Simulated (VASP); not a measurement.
# CsRe (F-43m) in VASP: notebook, part 2 of 2

VASP 6.6.1. The steps go on from the part before.

## 4. Relaxation of cell and atoms, PBEsol, target pressure 5 GPa, at which the enthalpy is minimised

INCAR

```
SYSTEM = CsRe
PREC = Accurate
ENCUT = 600
EDIFF = 1E-7
ISMEAR = -1
SIGMA = 0.05
LREAL = .FALSE.
LASPH = .TRUE.
NELM = 100
ALGO = Fast
ISIF = 3
LWAVE = .FALSE.
LCHARG = .FALSE.
GGA = PS
IBRION = 2
NSW = 40
EDIFFG = -0.01
PSTRESS = 50
```

KPOINTS

```
regular mesh
0
G
  7 7 7
  0 0 0
```

POSCAR

```
CsRe
1.0
    0.0000000000      3.4223023900      3.4223023900
    3.4223023900      0.0000000000      3.4223023900
    3.4223023900      3.4223023900      0.0000000000
Cs Re
1 1
Direct
    0.2500000000      0.2500000000      0.2500000000
    0.5000000000      0.5000000000      0.5000000000
```

The run is started by

```sh
$ cat potpaw_PBE.64/Cs_sv/POTCAR potpaw_PBE.64/Re/POTCAR > POTCAR
$ mpirun -np 1 vasp_std > vasp.out
```

Run time: 2.9 min. Hardware: 1 thread of Intel Xeon Platinum 8488C (Sapphire Rapids), shared host; peak memory 0.26 GiB.

Results (log left out):

```
Free energy                                            : -5.8750 eV
Relaxed volume                                         : 27.20 Å³/atom
Relaxed cell                                           : a = 4.253 Å, b = 4.253 Å, c = 4.253 Å, α = 60.00°, β = 60.00°, γ = 60.00°
Space group after relaxing (to 0.05 Å)                 : F-43m (No. 216)
Energy change on relaxing (the enthalpy is what falls) : -115.8 meV/atom
Ionic steps                                            : 6
Pressure after relaxing                                : 5.0 GPa
Band gap on the k mesh                                 : none (metal or under the smearing width)
```

The path:
```csv
step,energy change (eV),largest force (eV/Å),pressure (GPa),volume (Å³)
1,0.0000,0.0000,-2.94,80.17
2,-0.3069,0.0000,0.61,59.25
3,-0.2375,0.0000,4.75,54.59
4,-0.2235,0.0000,5.34,54.14
5,-0.2383,0.0000,4.70,54.62
6,-0.2315,0.0000,5.01,54.39
```

Final structure:
```
Cs Re
1.0
     0.00000    3.00728    3.00728
     3.00728    0.00000    3.00728
     3.00728    3.00728    0.00000
Cs Re
1 1
Cartesian
  1.5036 1.5036 1.5036
  3.0073 3.0073 3.0073
```

Levels at points of the mesh, in eV from the Fermi level:
```tsv
k point	band 5	band 6	band 7	band 8	band 9	band 10	band 11	band 12
(0.00, 0.00, 0.00)	-2.50	-1.65	-1.65	1.05	1.05	1.05	3.60	3.60
```

Caveat: the cell is relaxed towards a set pressure, so the enthalpy falls and the energy may rise; the volume moved by over 15 % at a fixed basis, so the end points are rough; the PAW data sets were made with another functional, which shifts forces and pressure a little. Spin-orbit coupling is left out, which matters for the levels of Cs, Re.

## 5. Relaxation of cell and atoms, PBEsol, target pressure 10 GPa, at which the enthalpy is minimised

INCAR: that of step 4 with these lines changed.

```diff
@@ -17,2 +17,2 @@
 EDIFFG = -0.01
-PSTRESS = 50
+PSTRESS = 100
```

KPOINTS is that of step 4.

POSCAR is that of step 4.

Potentials or basis: VASP PAW PBE potentials, release 64 (Cs_sv, Re).

The run is started by

```sh
$ cat potpaw_PBE.64/Cs_sv/POTCAR potpaw_PBE.64/Re/POTCAR > POTCAR
$ mpirun -np 1 vasp_std > vasp.out
```

OUTCAR:

```text
SYSTEM = CsRe
   PREC = Accurate
   ENCUT = 600
   EDIFF = 1E-7
   ISMEAR = -1
   LREAL = .FALSE.
   LASPH = .TRUE.
   NELM = 100
   ISIF = 3
   GGA = PS
   IBRION = 2
   NSW = 40
   EDIFFG = -0.01
   PSTRESS = 100

 ion  position               nearest neighbor table
   1  0.250  0.250  0.250-   2 2.96   2 2.96   2 2.96   2 2.96
   2  0.500  0.500  0.500-   1 2.96   1 2.96   1 2.96   1 2.96

  LATTYP: Found a face centered cubic cell.
 ALAT       =     6.8446047800

  Lattice vectors:

 A1 = (   0.0000000000,   3.4223023900,   3.4223023900)
 A2 = (   3.4223023900,   0.0000000000,   3.4223023900)
 A3 = (   3.4223023900,   3.4223023900,   0.0000000000)

Analysis of symmetry for initial positions (statically):
=====================================================================
 Subroutine PRICEL returns:
 Original cell was already a primitive cell.

 Routine SETGRP: Setting up the symmetry group for a
 face centered cubic supercell.

 Subroutine GETGRP returns: Found 24 space group operations
 (whereof 24 operations were pure point group operations)
 out of a pool of 48 trial point group operations.

The static configuration has the point symmetry T_d .

Analysis of symmetry for dynamics (positions and initial velocities):
=====================================================================
 Subroutine PRICEL returns:
 Original cell was already a primitive cell.

 Routine SETGRP: Setting up the symmetry group for a
 face centered cubic supercell.

 Subroutine GETGRP returns: Found 24 space group operations
 (whereof 24 operations were pure point group operations)
 out of a pool of 48 trial point group operations.

The dynamic configuration has the point symmetry T_d .

 Subroutine INISYM returns: Found 24 space group operations
 (whereof 24 operations are pure point group operations),
 and found     1 'primitive' translations

----------------------------------------------------------------------------------------

                                     Primitive cell

  volume of cell :      80.1651

  direct lattice vectors                    reciprocal lattice vectors
     0.000000000  3.422302390  3.422302390    -0.146100474  0.146100474  0.146100474
[... 93 lines left out ...]
   NUPDOWN=      -1.0000    fix difference up-down
   EMIN   =  10.00;   EMAX   =-10.00  energy-range for DOS
   EFERMI =   0.00;   METHOD = LEGACY
   ISMEAR =    -1;   SIGMA  =   0.05  broadening in eV -4-tet -1-fermi 0-gaus
   EFERMI_NEDOS =   21; number of points for ismear=-14 and -15
   IALGO  =     68    algorithm
   IMIX   =      4    mixing-type and parameters
     AMIX     =   0.40;   BMIX     =  1.00
     AMIX_MAG =   1.60;   BMIX_MAG =  1.00
  volume/ion in A,a.u.               =      40.08       270.49
  Fermi-wavevector in a.u.,A,eV,Ry     =   0.956724  1.807945 12.453683  0.915320
  Thomas-Fermi vector in A             =   2.085677
   LORBIT       =      0    0 simple, 1 ext, 2 COOP (PROOUT), +10 PAW based schemes
   GGA     = PS    functional components
   LHFCALC =     F    Hartree Fock is set to
   AEXX    =    0.0000 exact exchange contribution
   IVDW    =     0    specifies the selected vdW correction
   LEPSILON=     F    determine dielectric tensor
   LRPA    =     F    only Hartree local field effects (RPA)
 conjugate gradient relaxation of ions
 non-spin polarized calculation
 RMM-DIIS sequential band-by-band and
  energy-cutoff  :      600.00
  volume of cell :       80.17
 maximum number of plane-waves:      2698
   NGX = 19   NGY = 19   NGZ = 19

--------------------------------------- Ionic step        1  -------------------------------------------

 number of electron      16.0000000 magnetization

 Free energy of the ion-electron system (eV)
  ---------------------------------------------------
  ext. energy  EPLUGINS =         0.00000000
  ---------------------------------------------------
  free energy    TOTEN  =        -5.64353052 eV

  energy without entropy =       -5.58133782  energy(sigma->0) =       -5.61243417

 E-fermi :   1.1279     XC(G=0):  -8.6624

 val. band max:        1.1142054656   @ k =   0.4286   0.2857   0.0000
 cond. band min:       1.1514881788   @ k =  -0.4286   0.4286   0.0000
 fundamental gap:      0.0372827132
 Fermi energy:         1.1278769424

 k-point     1 :       0.0000    0.0000    0.0000
  band No.  band energies     occupation
      1     -20.6997      2.00000
      2      -7.6602      2.00000
      3      -7.6602      2.00000
      4      -7.6602      2.00000
      5      -1.2065      2.00000
      6       0.5308      1.99999
      7       0.5308      1.99999
      8       1.6125      0.00012
      9       1.6125      0.00012
     10       1.6141      0.00012
     11       4.5369      0.00000
     12       4.5369      0.00000
[... 510 lines left out ...]
--------------------------------------- Ionic step        7  -------------------------------------------

 number of electron      16.0000000 magnetization

 Free energy of the ion-electron system (eV)
  ---------------------------------------------------
  ext. energy  EPLUGINS =         0.00000000
  ---------------------------------------------------
  free energy    TOTEN  =        -5.74375319 eV

  energy without entropy =       -5.69418716  energy(sigma->0) =       -5.71897017

 E-fermi :   4.4480     XC(G=0): -10.7133

 val. band max:        4.4350633109   @ k =   0.4286   0.2857   0.0000
 cond. band min:       4.4485949908   @ k =  -0.4286   0.4286   0.1429
 fundamental gap:      0.0135316799
 Fermi energy:         4.4480138122

 k-point     1 :       0.0000    0.0000    0.0000
  band No.  band energies     occupation
      1     -18.9470      2.00000
      2      -5.9400      2.00000
      3      -5.9400      2.00000
      4      -5.9400      2.00000
      5       1.9671      2.00000
      6       2.6020      2.00000
      7       2.6020      2.00000
      8       5.6015      0.00000
      9       5.6015      0.00000
     10       5.6015      0.00000
     11       8.1519      0.00000
     12       8.1519      0.00000
[... 316 lines left out ...]
  energy  without entropy=       -5.6941871607  energy(sigma->0) =       -5.71897017

  enthalpy is  TOTEN    =        -2.5294055491 eV   P V=        3.2143476389

 reached required accuracy - stopping structural energy minimisation
```

OSZICAR:

```text
N       E                     dE             d eps       ncg     rms          rms(c)
DAV:   1     0.816592518359E+02    0.81659E+02   -0.72195E+03   796   0.133E+03
DAV:   2    -0.172179985465E+00   -0.81831E+02   -0.77411E+02   868   0.226E+02
DAV:   3    -0.573170819977E+01   -0.55595E+01   -0.52946E+01   776   0.693E+01
[... 105 lines left out ...]
RMM:   5    -0.574373404679E+01   -0.46513E-04   -0.98252E-04   651   0.362E-01    0.286E-02
RMM:   6    -0.574374892794E+01   -0.14881E-04   -0.18320E-04   656   0.942E-02    0.610E-03
RMM:   7    -0.574375341301E+01   -0.44851E-05   -0.44223E-05   663   0.356E-02    0.382E-03
RMM:   8    -0.574375309201E+01    0.32101E-06   -0.36921E-06   526   0.180E-02    0.593E-03
RMM:   9    -0.574375318794E+01   -0.95931E-07   -0.21327E-07   343   0.205E-02
   7 F= -.25294055E+01 E0= -.25046225E+01  d E =-.115135E-02
```

CONTCAR:

```text
CsRe
   1.00000000000000
     0.0000000000000000    2.9529616751833285    2.9529616751833285
     2.9529616751833285    0.0000000000000000    2.9529616751833285
     2.9529616751833285    2.9529616751833285    0.0000000000000000
  Cs              Re
     1     1
Direct
     0.2500000000000000    0.2500000000000000    0.2500000000000000
     0.5000000000000000    0.5000000000000000    0.5000000000000000

  0.00000000E+00  0.00000000E+00  0.00000000E+00
  0.00000000E+00  0.00000000E+00  0.00000000E+00
```

It took 4.4 min on 1 thread of Intel Xeon Platinum 8488C (Sapphire Rapids), shared host; peak memory 0.28 GiB.

Results:

* Free energy: -5.7438 eV
* Relaxed volume: 25.75 Å³/atom
* Relaxed cell: a = 4.176 Å, b = 4.176 Å, c = 4.176 Å, α = 60.00°, β = 60.00°, γ = 60.00°
* Space group after relaxing (to 0.05 Å): F-43m (No. 216)
* Energy change on relaxing (the enthalpy is what falls): -50.1 meV/atom
* Ionic steps: 7
* Pressure after relaxing: 10.0 GPa
* Band gap on the k mesh: none (metal or under the smearing width)

The path:
| step | energy change (eV) | largest force (eV/Å) | pressure (GPa) | volume (Å³) |
| --- | --- | --- | --- | --- |
| 1 | 0.0000 | 0.0000 | -2.94 | 80.17 |
| 2 | 0.2002 | 0.0000 | 19.42 | 48.16 |
| 3 | -0.1362 | 0.0000 | 8.70 | 52.12 |
| 4 | -0.1058 | 0.0000 | 9.81 | 51.59 |
| 5 | -0.0742 | 0.0000 | 10.93 | 51.10 |
| 6 | -0.1398 | 0.0000 | 8.59 | 52.18 |
| 7 | -0.1002 | 0.0000 | 10.01 | 51.50 |

Final structure:
```
CELL_PARAMETERS angstrom
0.00000 2.95296 2.95296
2.95296 0.00000 2.95296
2.95296 2.95296 0.00000
ATOMIC_POSITIONS crystal
Cs 0.25000 0.25000 0.25000
Re 0.50000 0.50000 0.50000
```

Caveat: the cell is relaxed towards a set pressure, so the enthalpy falls and the energy may rise; the volume moved by over 15 % at a fixed basis, so the end points are rough; the PAW data sets were made with another functional, which shifts forces and pressure a little. Spin-orbit coupling is left out, which matters for the levels of Cs, Re.

## 6. Relaxation of cell and atoms, PBEsol, target pressure 20 GPa, at which the enthalpy is minimised

INCAR: that of step 5 with these lines changed.

```diff
@@ -17,2 +17,2 @@
 EDIFFG = -0.01
-PSTRESS = 100
+PSTRESS = 200
```

KPOINTS is that of step 5.

POSCAR is that of step 5.

Potentials or basis: VASP PAW PBE potentials, release 64 (Cs_sv, Re).

The run is started by

```sh
$ cat potpaw_PBE.64/Cs_sv/POTCAR potpaw_PBE.64/Re/POTCAR > POTCAR
$ mpirun -np 1 vasp_std > vasp.out
```

Wall time 8.1 min (1 thread of Intel Xeon Platinum 8488C (Sapphire Rapids), shared host); peak memory 0.28 GiB.

It converged, with:

```
Free energy                                            : -5.4222 eV
Relaxed volume                                         : 23.99 Å³/atom
Relaxed cell                                           : a = 4.079 Å, b = 4.079 Å, c = 4.079 Å, α = 60.00°, β = 60.00°, γ = 60.00°
Space group after relaxing (to 0.05 Å)                 : F-43m (No. 216)
Energy change on relaxing (the enthalpy is what falls) : +110.7 meV/atom
Ionic steps                                            : 23
Pressure after relaxing                                : 20.0 GPa
Band gap on the k mesh                                 : none (metal or under the smearing width)
```

Step by step:
```
step  energy change (eV)  largest force (eV/Å)  pressure (GPa)  volume (Å³)
   1              0.0000                0.0000           -2.94        80.17
   2             10.5529                0.0000          251.12        30.31
   3             -0.2507                0.0000           -2.51        67.10
   4             -0.3064                0.0000            0.68        59.13
   5              1.7709                0.0000           56.89        40.99
   6             -0.0515                0.0000           11.71        50.78
   7              0.3194                0.0000           22.58        47.25
   8              0.2162                0.0000           19.86        48.03
   9              0.2163                0.0000           19.86        48.03
  10              0.2165                0.0000           19.88        48.02
  11              0.2165                0.0000           19.89        48.02
  12              0.2165                0.0000           19.89        48.02
  13              0.2165                0.0000           19.89        48.02
  14              0.2165                0.0000           19.89        48.02
  15              0.2165                0.0000           19.90        48.02
  16              0.2165                0.0000           19.91        48.02
  17              0.2166                0.0000           19.93        48.02
  18              0.2166                0.0000           19.87        48.02
  19              0.2168                0.0000           19.86        48.02
  20              0.2171                0.0000           19.87        48.02
  21              0.2177                0.0000           19.90        48.01
  22              0.2189                0.0000           19.93        48.01
  23              0.2213                0.0000           20.00        47.99
```

Final structure:
```
CELL_PARAMETERS angstrom
0.00000 2.88421 2.88421
2.88421 0.00000 2.88421
2.88421 2.88421 0.00000
ATOMIC_POSITIONS crystal
Cs 0.25000 0.25000 0.25000
Re 0.50000 0.50000 0.50000
```

Levels at points of the mesh, in eV from the Fermi level:
```csv
k point,band 4,band 5,band 6,band 7,band 8,band 9,band 10,band 11,band 12
"(0.00, 0.00, 0.00)",-10.66,-2.42,-2.11,-2.11,1.30,1.30,1.30,3.90,3.90
```

Caveat: the cell is relaxed towards a set pressure, so the enthalpy falls and the energy may rise; the volume moved by over 15 % at a fixed basis, so the end points are rough; the PAW data sets were made with another functional, which shifts forces and pressure a little. The run has no spin-orbit coupling, so splittings on Cs, Re are missing.

## 7. The runs side by side

| cell | target pressure | gap on the mesh (eV) | pressure (GPa) |
| --- | --- | --- | --- |
| relaxed | - | none | 0.0 |
| relaxed to 2 GPa | 2 GPa | none | 1.9 |
| relaxed to 5 GPa | 5 GPa | none | 5.0 |
| relaxed to 10 GPa | 10 GPa | none | 10.0 |
| relaxed to 20 GPa | 20 GPa | none | 20.0 |

Alike in all rows: task relaxation of cell and atoms; level PBEsol; potentials or basis VASP PAW PBE potentials, release 64 (Cs_sv, Re); no spin polarisation; k mesh 7 × 7 × 7; cutoff (eV) 600; smearing fermi-dirac 0.05 eV.

Caveats: the volume moved by over 15 % at a fixed basis, so the end points are rough; the PAW data sets were made with another functional, which shifts forces and pressure a little; the cell is relaxed towards a set pressure, so the enthalpy falls and the energy may rise (some runs).

Total energies depend on the potentials used, so only differences within one code and one set of settings carry meaning.
